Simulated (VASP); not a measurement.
Method: LDA (Ceperley-Alder, Perdew-Zunger), VASP's LDA PAW potentials (set 64) (plane waves; VASP).

The input files of a VASP run:

**KPOINTS**
```
Automatic mesh
0
Gamma
10 10 6
0 0 0
```

File POSCAR:
```
ZrSe2
1.0
  1.8510171983  -3.2060560485   0.0000000000
  1.8510171983   3.2060560485   0.0000000000
  0.0000000000   0.0000000000   5.9463178202
Zr Se
1 2
direct
  0.0000000000   0.0000000000   0.0000000000
  0.3333330000   0.6666670000   0.2661656487
  0.6666670000   0.3333330000   0.7338343513
```

**INCAR**
```
SYSTEM = ZrSe2
PREC = Accurate; ENCUT = 520; LREAL = .FALSE.
LASPH = .TRUE.
EDIFF = 1E-6; NELM = 100; ALGO = Normal
LMAXMIX = 4
ISMEAR = 1; SIGMA = 0.1
IBRION = 2; NSW = 60; ISIF = 3
EDIFFG = -0.01
LWAVE = .FALSE.; LCHARG = .FALSE.
```

POTCAR, in this order: Zr_sv Se (LDA.64 set). Program: vasp_std.

What VASP printed:

OSZICAR:
```
       N       E                     dE             d eps       ncg     rms          rms(c)
DAV:   1     0.170406140814E+03    0.17041E+03   -0.11935E+04  2304   0.138E+03
DAV:   2    -0.133753146718E+02   -0.18378E+03   -0.18140E+03  3024   0.308E+02
DAV:   3    -0.229298592769E+02   -0.95545E+01   -0.95024E+01  4056   0.648E+01
DAV:   4    -0.231357528056E+02   -0.20589E+00   -0.20586E+00  3032   0.829E+00
DAV:   5    -0.231392760374E+02   -0.35232E-02   -0.35232E-02  3616   0.872E-01    0.150E+01
DAV:   6    -0.217574097517E+02    0.13819E+01   -0.69071E+00  2752   0.139E+01    0.627E+00
DAV:   7    -0.216683663178E+02    0.89043E-01   -0.53556E-01  2752   0.431E+00    0.287E+00
DAV:   8    -0.216574637556E+02    0.10903E-01   -0.10468E-01  3216   0.188E+00    0.526E-01
DAV:   9    -0.216565001088E+02    0.96365E-03   -0.13074E-02  2776   0.896E-01    0.213E-01
DAV:  10    -0.216565202711E+02   -0.20162E-04   -0.15141E-03  3584   0.252E-01    0.879E-02
DAV:  11    -0.216564860283E+02    0.34243E-04   -0.26801E-04  2928   0.863E-02    0.251E-02
DAV:  12    -0.216564845835E+02    0.14448E-05   -0.31608E-05  2920   0.390E-02    0.365E-03
DAV:  13    -0.216564840942E+02    0.48933E-06   -0.31026E-06  2352   0.903E-03
   1 F= -.21656484E+02 E0= -.21656446E+02  d E =-.216565E+02
       N       E                     dE             d eps       ncg     rms          rms(c)
DAV:   1    -0.216573500915E+02   -0.86551E-03   -0.30047E-02  2344   0.158E+00    0.271E-01
DAV:   2    -0.216567186291E+02    0.63146E-03   -0.19057E-03  2760   0.403E-01    0.934E-02
DAV:   3    -0.216565359621E+02    0.18267E-03   -0.68171E-04  3192   0.202E-01    0.411E-02
DAV:   4    -0.216565437101E+02   -0.77480E-05   -0.47917E-05  3120   0.469E-02    0.213E-02
DAV:   5    -0.216565485615E+02   -0.48514E-05   -0.17559E-05  3752   0.220E-02    0.101E-02
DAV:   6    -0.216565502507E+02   -0.16892E-05   -0.39582E-06  3000   0.126E-02    0.263E-03
DAV:   7    -0.216565502878E+02   -0.37103E-07   -0.29422E-07  1336   0.464E-03
   2 F= -.21656550E+02 E0= -.21656499E+02  d E =-.661936E-04
       N       E                     dE             d eps       ncg     rms          rms(c)
DAV:   1    -0.216565931351E+02   -0.42884E-04   -0.13628E-03  2360   0.336E-01    0.576E-02
DAV:   2    -0.216565644322E+02    0.28703E-04   -0.86971E-05  2744   0.860E-02    0.200E-02
DAV:   3    -0.216565560861E+02    0.83461E-05   -0.30978E-05  3168   0.430E-02    0.874E-03
DAV:   4    -0.216565564231E+02   -0.33698E-06   -0.20750E-06  2232   0.101E-02
   3 F= -.21656556E+02 E0= -.21656508E+02  d E =-.723289E-04
       N       E                     dE             d eps       ncg     rms          rms(c)
DAV:   1    -0.216565642375E+02   -0.81514E-05   -0.29355E-04  2344   0.157E-01    0.261E-02
DAV:   2    -0.216565574280E+02    0.68095E-05   -0.18344E-05  2696   0.401E-02    0.862E-03
DAV:   3    -0.216565556672E+02    0.17609E-05   -0.75599E-06  3280   0.207E-02    0.477E-03
DAV:   4    -0.216565557790E+02   -0.11179E-06   -0.38632E-07  1320   0.471E-03
   4 F= -.21656556E+02 E0= -.21656509E+02  d E =-.716848E-04
       N       E                     dE             d eps       ncg     rms          rms(c)
DAV:   1    -0.216566929252E+02   -0.13726E-03   -0.59192E-03  2304   0.633E-01    0.535E-02
DAV:   2    -0.216566135104E+02    0.79415E-04   -0.45388E-04  2832   0.126E-01    0.273E-02
DAV:   3    -0.216566003365E+02    0.13174E-04   -0.50657E-05  2928   0.454E-02    0.149E-02
DAV:   4    -0.216565956225E+02    0.47140E-05   -0.10379E-05  3032   0.229E-02    0.441E-03
DAV:   5    -0.216565954723E+02    0.15022E-06   -0.59453E-07  1312   0.564E-03
   5 F= -.21656595E+02 E0= -.21656541E+02  d E =-.396933E-04
```

OUTCAR:
```
------------------------ aborting loop because EDIFF is reached ----------------------------------------
  FORCE on cell =-STRESS in cart. coord.  units (eV):
  Direction    XX          YY          ZZ          XY          YZ          ZX
  --------------------------------------------------------------------------------------
  Total       -0.0108889     -0.0108889     -0.0095607      0.0000000     -0.0000000      0.0000000
  in kB       -0.2475771     -0.2475771     -0.2173789      0.0000000     -0.0000000      0.0000000
  external PRESSURE =      -0.2375110 kB  Pullay stress =       0.0000000 kB
  volume of cell :       70.47
      direct lattice vectors                 reciprocal lattice vectors
     1.848789623 -3.202197773  0.000000000     0.270447213 -0.156142760 -0.000000000
     1.848789623  3.202197773  0.000000000     0.270447213  0.156142760 -0.000000000
     0.000000000 -0.000000000  5.951403409    -0.000000000  0.000000000  0.168027595
  FREE ENERGIE OF THE ION-ELECTRON SYSTEM (eV)
  ---------------------------------------------------
  free  energy   TOTEN  =       -21.6565954723 eV

  energy  without entropy=      -21.6564320757  energy(sigma->0) =      -21.65654101

 reached required accuracy - stopping structural energy minimisation
```
(Selected blocks of OUTCAR.)

CONTCAR:
```
ZrSe2
   1.00000000000000
     1.8487896225634859   -3.2021977733692371    0.0000000000000000
     1.8487896225634859    3.2021977733692371    0.0000000000000000
     0.0000000000000000   -0.0000000000000000    5.9514034088275052
  Zr              Se
     1     2
Direct
     0.0000000000000000    1.0000000000000000    0.0000000000000000
     0.3333330000000032    0.6666669999999968    0.2663425151406794
     0.6666669999999968    0.3333330000000032    0.7336574848593205
```

File OUTCAR:
```
 val. band max:        5.2861593392   @ k =   0.1000   0.0000   0.0000

 cond. band min:       5.3387305563   @ k =   0.0000   0.4000   0.3333


 Fermi energy:         5.2963857496

 k-point     1 :       0.0000    0.0000    0.0000
  band No.  band energies     occupation
      1     -43.8456      2.00000
      2     -22.0869      2.00000
      3     -21.9488      2.00000
      4     -21.9488      2.00000
      5      -8.4227      2.00000
      6      -6.8871      2.00000
      7      -0.0432      2.00000
      8       2.4919      2.00000
      9       2.4919      2.00000
     10       5.2620      1.54624
     11       5.2620      1.54613
     12       5.3911     -0.03744
     13       6.2226     -0.00000
     14       6.2226     -0.00000
     15       6.4886     -0.00000
     16       9.3670      0.00000

 k-point     2 :       0.1000    0.0000    0.0000
  band No.  band energies     occupation
      1     -43.8439      2.00000
      2     -22.0811      2.00000
      3     -21.9732      2.00000
      4     -21.9540      2.00000
      5      -8.3202      2.00000
      6      -6.8983      2.00000
      7       0.1104      2.00000
      8       2.3353      2.00000
      9       2.5468      2.00000
     10       4.3534      2.00000
     11       4.8428      2.00000
     12       5.2862      1.17209
     13       6.2463     -0.00000
     14       6.6286     -0.00000
     15       6.7168     -0.00000
     16       9.1073      0.00000

 k-point     3 :       0.2000    0.0000    0.0000
  band No.  band energies     occupation
      1     -43.8393      2.00000
      2     -22.0663      2.00000
      3     -22.0357      2.00000
      4     -21.9675      2.00000
      5      -8.0385      2.00000
      6      -6.9278      2.00000
      7       0.5388      2.00000
      8       2.0370      2.00000
      9       2.6677      2.00000
     10       2.9296      2.00000
     11       4.2743      2.00000
     12       4.7673      2.00000
     13       6.0068     -0.00000
...
```

The compound is ZrSe2 in the 1T layered structure. This run relaxes it. Symmetry was kept, so distortions that lower it aren't found. The start is the result of an earlier pass.
